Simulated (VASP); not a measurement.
# PbBrF in VASP: notebook

One slab, PbBrF, is run at these levels: PBE; tasks: single point.

Everything below comes from runs of VASP 6.6.1. Logs are shortened: lines on timing, memory, paths and dates and some standing lists are left out, and cuts for length are marked.

**1. The structure**

The cell holds a slab with vacuum, 6 atoms: a = 4.059 Å, b = 8.436 Å, c = 13.476 Å, α = 90.00°, β = 90.00°, γ = 90.10°.

The cell was built by a generator and needn't be a form met in nature.

**2. Single point, PBE**

INCAR reads:

```
ALGO = Normal ; EDIFF = 1E-6
ENCUT = 520 ; GGA = PE
ISIF = 2 ; ISMEAR = 1
LASPH = T ; LCHARG = F
LREAL = F ; LWAVE = F
NBANDS = 37 ; NELM = 100
PREC = Accurate ; SIGMA = 0.15
```

KPOINTS reads:

```
k-points
0
Gamma
  4 2 1
```

POSCAR reads:

```
PbBrF
1.0
   -4.0593000000      0.0000000000      0.0000000000
    0.0143490000      8.4360930000      0.0000000000
    0.0000000000      0.0000000000    -13.4764110000
Pb F Br
2 2 2
Direct
    0.9925067118      0.9448390386      0.8320729458
    0.4925553976      0.3743205534      0.8072195186
    0.9782736719      0.1991996769      0.7520385806
    0.4899836169      0.1113315133      0.8909360957
    0.0139208073      0.3700420325      0.9781438100
    0.4715850899      0.7112938418      0.9276665724
```

Potentials or basis: VASP PAW PBE potentials, release 64 (Pb_d, F, Br).

Started as:

```console
cat potpaw_PBE.64/Pb_d/POTCAR potpaw_PBE.64/F/POTCAR potpaw_PBE.64/Br/POTCAR > POTCAR
mpirun -np 1 vasp_std > vasp.out
```

OUTCAR:

```text
EDIFF = 1E-6
   ENCUT = 520
   GGA = PE
   ISIF = 2
   ISMEAR = 1
   LASPH = T
   LREAL = F
   NELM = 100
   PREC = Accurate

 ion  position               nearest neighbor table
   1  0.993  0.945  0.832-   3 2.40   4 2.58   4 2.60   6 3.06   6 3.16
   2  0.493  0.374  0.807-   4 2.49   3 2.58   3 2.66   5 3.01   5 3.13   6 3.27
   3  0.978  0.199  0.752-   1 2.40   2 2.58   2 2.66
   4  0.490  0.111  0.891-   2 2.49   1 2.58   1 2.60
   5  0.014  0.370  0.978-   2 3.01   2 3.13
   6  0.472  0.711  0.928-   1 3.06   1 3.16   2 3.27

  LATTYP: Found a simple monoclinic cell.
 ALAT       =     4.0593000000
 B/A-ratio  =     3.3198854482
 C/A-ratio  =     2.0782167376
 COS(beta)  =    -0.0017009034

  Lattice vectors:

 A1 = (  -4.0593000000,   0.0000000000,   0.0000000000)
 A2 = (   0.0000000000,   0.0000000000,  13.4764110000)
 A3 = (   0.0143490000,   8.4360930000,   0.0000000000)

Analysis of symmetry for initial positions (statically):
=====================================================================
 Subroutine PRICEL returns:
 Original cell was already a primitive cell.

 Routine SETGRP: Setting up the symmetry group for a
 simple monoclinic supercell.

 Subroutine GETGRP returns: Found  1 space group operations
 (whereof  1 operations were pure point group operations)
 out of a pool of  4 trial point group operations.

The static configuration has the point symmetry C_1 .

Analysis of symmetry for dynamics (positions and initial velocities):
=====================================================================
 Subroutine PRICEL returns:
 Original cell was already a primitive cell.

 Routine SETGRP: Setting up the symmetry group for a
 simple monoclinic supercell.

 Subroutine GETGRP returns: Found  1 space group operations
 (whereof  1 operations were pure point group operations)
 out of a pool of  4 trial point group operations.

The dynamic configuration has the point symmetry C_1 .

 Subroutine INISYM returns: Found  1 space group operations
 (whereof  1 operations are pure point group operations),
 and found     1 'primitive' translations

----------------------------------------------------------------------------------------

                                     Primitive cell

  volume of cell :     461.4947

  direct lattice vectors                    reciprocal lattice vectors
    -4.059300000  0.000000000  0.000000000    -0.246347892  0.000419015  0.000000000
     0.014349000  8.436093000  0.000000000     0.000000000  0.118538285  0.000000000
     0.000000000  0.000000000-13.476411000     0.000000000  0.000000000 -0.074203733

  length of vectors
     4.059300000  8.436105203 13.476411000     0.246348249  0.118538285  0.074203733

  position of ions in fractional coordinates (direct lattice)
     0.992506712  0.944839039  0.832072946
     0.492555398  0.374320553  0.807219519
     0.978273672  0.199199677  0.752038581
     0.489983617  0.111331513  0.890936096
     0.013920807  0.370042033  0.978143810
     0.471585090  0.711293842  0.927666572

  ion indices of the primitive-cell ions
   primitive index   ion index
                 1           1
                 2           2
                 3           3
                 4           4
                 5           5
                 6           6

----------------------------------------------------------------------------------------

 KPOINTS: k-points

Automatic generation of k-mesh.
 Grid dimensions read from file:
 generate k-points for:    4    2    1

 Generating k-lattice:

  Cartesian coordinates                     Fractional coordinates (reciprocal lattice)
    -0.061586973  0.000104754  0.000000000     0.250000000 -0.000000000  0.000000000
     0.000000000  0.059269143  0.000000000     0.000000000  0.500000000  0.000000000
     0.000000000  0.000000000 -0.074203733     0.000000000  0.000000000  1.000000000

  Length of vectors
     0.061587062  0.059269143  0.074203733

  Shift w.r.t. Gamma in fractional coordinates (k-lattice)
     0.000000000  0.000000000  0.000000000

 Subroutine IBZKPT returns following result:
 ===========================================

 Found      6 irreducible k-points:

 Following reciprocal coordinates:
            Coordinates               Weight
  0.000000  0.000000  0.000000      1.000000
  0.250000 -0.000000  0.000000      2.000000
  0.500000 -0.000000  0.000000      1.000000
  0.000000  0.500000  0.000000      1.000000
  0.250000  0.500000  0.000000      2.000000
  0.500000  0.500000  0.000000      1.000000
   k-points           NKPTS =      6   k-points in BZ     NKDIM =      6   number of bands    NBANDS=     37
   number of dos      NEDOS =    301   number of ions     NIONS =      6
   total plane-waves  NPLWV = 192000
   dimension x,y,z NGX =    30 NGY =   64 NGZ =  100
   dimension x,y,z NGXF=    60 NGYF=  128 NGZF=  200
   ions per type =               2   2   2
   NGX,Y,Z   is equivalent  to a cutoff of  12.29, 12.61, 12.34 a.u.
   NGXF,Y,Z  is equivalent  to a cutoff of  24.57, 25.22, 24.67 a.u.
 SYSTEM =  unknown system
   PREC   = accura    normal or accurate (medium, high low for compatibility)
   ISTART =      0    job   : 0-new  1-cont  2-samecut
   ICHARG =      2    charge: 1-file 2-atom 10-const
   ISPIN  =      1    spin polarized calculation?
   LNONCOLLINEAR =      F non collinear calculations
   LSORBIT =      F    spin-orbit coupling
   LASPH  =      T    aspherical Exc in radial PAW
   ENCUT  =  520.0 eV  38.22 Ry    6.18 a.u.   7.55 15.69 25.06*2*pi/ulx,y,z
   NELM   =    100;   NELMIN=  2; NELMDL= -5     # of ELM steps
   EDIFF  = 0.1E-05   stopping-criterion for ELM
   LREAL  =      F    real-space projection
   EDIFFG = 0.1E-04   stopping-criterion for IOM
   NSW    =      0    number of steps for IOM
   IBRION =     -1    ionic relax: 0-MD 1-quasi-New 2-CG
   NFREE  =      0    steps in history (QN), initial steepest desc. (CG)
   ISIF   =      2    stress and relaxation
   ISYM   =      2    0-nonsym 1-usesym 2-fastsym
   POTIM  = 0.5000    time-step for ionic-motion
   TEBEG  =    0.0;   TEEND  =   0.0 temperature during run
   PSTRESS=    0.0 pullay stress
   NELECT =      56.0000    total number of electrons
   NUPDOWN=      -1.0000    fix difference up-down
   EMIN   =  10.00;   EMAX   =-10.00  energy-range for DOS
   EFERMI =   0.00;   METHOD = LEGACY
   ISMEAR =     1;   SIGMA  =   0.15  broadening in eV -4-tet -1-fermi 0-gaus
   EFERMI_NEDOS =   21; number of points for ismear=-14 and -15
   IALGO  =     38    algorithm
   IMIX   =      4    mixing-type and parameters
     AMIX     =   0.40;   BMIX     =  1.00
     AMIX_MAG =   1.60;   BMIX_MAG =  1.00
  volume/ion in A,a.u.               =      76.92       519.05
  Fermi-wavevector in a.u.,A,eV,Ry     =   0.810492  1.531607  8.937624  0.656897
  Thomas-Fermi vector in A             =   1.919677
   LORBIT       =      0    0 simple, 1 ext, 2 COOP (PROOUT), +10 PAW based schemes
   GGA     = PE    functional components
   LHFCALC =     F    Hartree Fock is set to
   AEXX    =    0.0000 exact exchange contribution
   IVDW    =     0    specifies the selected vdW correction
   LEPSILON=     F    determine dielectric tensor
   LRPA    =     F    only Hartree local field effects (RPA)
 non-spin polarized calculation
 Methfessel and Paxton  Order N= 1 SIGMA  =   0.15
  energy-cutoff  :      520.00
  volume of cell :      461.49
 maximum number of plane-waves:     12463
   NGX = 15   NGY = 31   NGZ = 51

 number of electron      56.0000009 magnetization

 Free energy of the ion-electron system (eV)
  ---------------------------------------------------
  ext. energy  EPLUGINS =         0.00000000
  ---------------------------------------------------
  free energy    TOTEN  =       -22.29947676 eV

  energy without entropy =      -22.30940144  energy(sigma->0) =      -22.30278498

 E-fermi :  -2.9599     XC(G=0):  -3.6975

 val. band max:       -3.0470533664   @ k =   0.0000   0.5000   0.0000
 cond. band min:      -1.2409326488   @ k =   0.0000   0.0000   0.0000
 fundamental gap:      1.8061207176
 Fermi energy:        -2.9598505548

 k-point     1 :       0.0000    0.0000    0.0000
  band No.  band energies     occupation
      1     -24.9896      2.00000
      2     -24.6456      2.00000
      3     -19.7761      2.00000
      4     -19.7308      2.00000
      5     -19.6743      2.00000
      6     -19.5727      2.00000
[... 29 lines left out ...]
     36       3.1647      0.00000
     37       3.4283      0.00000

 k-point     2 :       0.2500   -0.0000    0.0000
  band No.  band energies     occupation
      1     -24.9597      2.00000
      2     -24.6682      2.00000
      3     -19.7611      2.00000
      4     -19.7281      2.00000
      5     -19.6764      2.00000
      6     -19.5793      2.00000
[... 29 lines left out ...]
     36       3.5716      0.00000
     37       3.9715      0.00000

 k-point     3 :       0.5000   -0.0000    0.0000
  band No.  band energies     occupation
      1     -24.9240      2.00000
      2     -24.6966      2.00000
      3     -19.7463      2.00000
      4     -19.7261      2.00000
      5     -19.6806      2.00000
      6     -19.5800      2.00000
[... 29 lines left out ...]
     36       3.9593      0.00000
     37       4.6438      0.00000

 k-point     4 :       0.0000    0.5000    0.0000
  band No.  band energies     occupation
      1     -24.9895      2.00000
      2     -24.6456      2.00000
      3     -19.7760      2.00000
      4     -19.7308      2.00000
      5     -19.6743      2.00000
      6     -19.5725      2.00000
[... 29 lines left out ...]
     36       2.6717      0.00000
     37       3.4557      0.00000

 k-point     5 :       0.2500    0.5000    0.0000
  band No.  band energies     occupation
      1     -24.9597      2.00000
      2     -24.6681      2.00000
      3     -19.7611      2.00000
      4     -19.7281      2.00000
      5     -19.6764      2.00000
      6     -19.5795      2.00000
[... 29 lines left out ...]
     36       3.2520      0.00000
     37       3.9160      0.00000

 k-point     6 :       0.5000    0.5000    0.0000
  band No.  band energies     occupation
      1     -24.9240      2.00000
      2     -24.6966      2.00000
      3     -19.7463      2.00000
      4     -19.7261      2.00000
      5     -19.6807      2.00000
      6     -19.5807      2.00000
[... 29 lines left out ...]
     36       3.9739      0.00000
     37       4.4899      0.00000

------------------------ aborting loop because EDIFF is reached ----------------------------------------

  FORCE on cell =-STRESS in cart. coord.  units (eV):
  Direction    XX          YY          ZZ          XY          YZ          ZX
  --------------------------------------------------------------------------------------
  -------------------------------------------------------------------------------------
  Total       -2.5479716     -1.9425156     -3.6804497      0.0809197     -0.4010580     -0.2183293
  in kB       -8.8458264     -6.7438570    -12.7774654      0.2809301     -1.3923583     -0.7579766
  external PRESSURE =      -9.4557162 kB  Pullay stress =       0.0000000 kB

 VOLUME and BASIS-vectors are now :
 -----------------------------------------------------------------------------
  energy-cutoff  :      520.00
  volume of cell :      461.49
      direct lattice vectors                 reciprocal lattice vectors
    -4.059300000  0.000000000  0.000000000    -0.246347892  0.000419015  0.000000000
     0.014349000  8.436093000  0.000000000     0.000000000  0.118538285  0.000000000
     0.000000000  0.000000000-13.476411000     0.000000000  0.000000000 -0.074203733

 POSITION                                       TOTAL-FORCE (eV/Angst)
 -----------------------------------------------------------------------------------
     -4.01532      7.97075    -11.21336         0.067119      0.619496     -0.868617
     -1.99406      3.15780    -10.87842         0.015643     -0.877588     -1.750248
     -3.96825      1.68047    -10.13478        -0.096137      0.236961      0.304109
     -1.98739      0.93920    -12.00662         0.006233     -0.654358      0.813168
     -0.05120      3.12171    -13.18187         0.153744      0.019620      0.907546
     -1.90410      6.00054    -12.50162        -0.146602      0.655869      0.594043
 -----------------------------------------------------------------------------------
    total drift:                                0.000694      0.000846     -0.001381

  FREE ENERGIE OF THE ION-ELECTRON SYSTEM (eV)
  ---------------------------------------------------
  free  energy   TOTEN  =       -22.2994767552 eV

  energy  without entropy=      -22.3094014439  energy(sigma->0) =      -22.30278498
```

Wall time 4.6 min (1 thread of Intel Xeon Platinum 8175M at 2.50GHz (Skylake/Cascade Lake), shared host); peak memory 0.51 GiB.

Results:

```yaml
Free_energy: -22.2995 eV
Largest_force: 1.958 eV/Å
Band_gap_on_the_k_mesh: 1.81 eV, indirect (least direct gap 1.88 eV)
```

Forces on the atoms (eV/Å):
```
Pb   0.067  0.619 -0.869
Pb   0.016 -0.878 -1.750
F   -0.096  0.237  0.304
F    0.006 -0.654  0.813
Br   0.154  0.020  0.908
Br  -0.147  0.656  0.594
```

Caveat: spin-orbit coupling is left out, which as a rule narrows the gap of such compounds by several tenths of an eV.

(Part 1 of 3 ends here.)
